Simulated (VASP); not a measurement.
Wanted: the native input for a VASP 6.6.1 run.

* Task: work function
* Functional: PBE
* Potentials or basis: VASP PAW PBE potentials, release 64 (V_sv, N, Al)
* Cutoff: 520 eV
* k mesh: 4 × 4 × 1
* Occupations: methfessel-paxton, width 0.1 eV
* Spin: no spin polarisation
* Dipole correction: yes
* Further INCAR settings: ALGO = Normal; EDIFF = 1e-07

The structure of AlVN (an interface model) lies in POSCAR:

```
AlVN                                    
1.0
    2.9124880100      0.0000000000      0.0000000000
    0.0000000000      2.9124880100      0.0000000000
    0.0000000000      0.0000000000     26.0333183600
  V               N               Al            
     4     4     4
Selective dynamics
Direct
     0.0000000000000000    0.0000000000000000    0.2304738799999981   F   F   F
     0.5000000000000000    0.5000000000000000    0.3061801097029107   T   T   T
     0.0000000000000000    0.0000000000000000    0.3915498645587805   T   T   T
     0.5000000000000000    0.5000000000000000    0.4619018581889643   T   T   T
     0.5000000000000000    0.5000000000000000    0.2304738799999981   F   F   F
     0.0000000000000000    0.0000000000000000    0.3068738339214078   T   T   T
     0.5000000000000000    0.5000000000000000    0.3870002941698383   T   T   T
     0.0000000000000000    0.0000000000000000    0.4727682874002512   T   T   T
     0.0000000000000000    0.0000000000000000    0.5484261611438330   T   T   T
     0.5000000000000000    0.5000000000000000    0.6219657150356167   T   T   T
     0.0000000000000000    0.0000000000000000    0.6983030695227304   T   T   T
     0.5000000000000000    0.5000000000000000    0.7744710168944693   T   T   T
```

The cell was built by a generator and needn't be a form met in nature.

One way to write it, as run:

INCAR

```
SYSTEM = AlVN
PREC = Accurate ; ENCUT = 520
EDIFF = 1E-7 ; ISMEAR = 1
SIGMA = 0.1 ; LREAL = .FALSE.
LASPH = .TRUE. ; NELM = 120
ALGO = Normal ; ISIF = 2
LWAVE = .FALSE. ; LCHARG = .TRUE.
LDIPOL = .TRUE. ; IDIPOL = 3
DIPOL = 0.5 0.5 0.451 ; GGA = PE
LVHAR = .TRUE. ; LVACPOTAV = .TRUE.
KPAR = 4
```

KPOINTS

```
regular mesh
0
G
  4 4 1
  0 0 0
```

Potentials or basis: VASP PAW PBE potentials, release 64 (V_sv, N, Al).

The run is started by

```bash
$ cat potpaw_PBE.64/V_sv/POTCAR potpaw_PBE.64/N/POTCAR potpaw_PBE.64/Al/POTCAR > POTCAR
$ mpirun -np 4 vasp_std > vasp.out
```

It gave:

| Quantity | Value |
| --- | --- |
| Largest force | 1.967 eV/Å |
| Band gap on the k mesh | none (metal or under the smearing width) |

Caveat: the k mesh is coarse (spacing up to 0.54 Å⁻¹), so the values aren't converged; the run has no spin polarisation.

It took 77 s on 4 MPI ranks on AMD EPYC 9R45 (Zen 5), on a shared host, peak memory 0.33 GiB a rank.
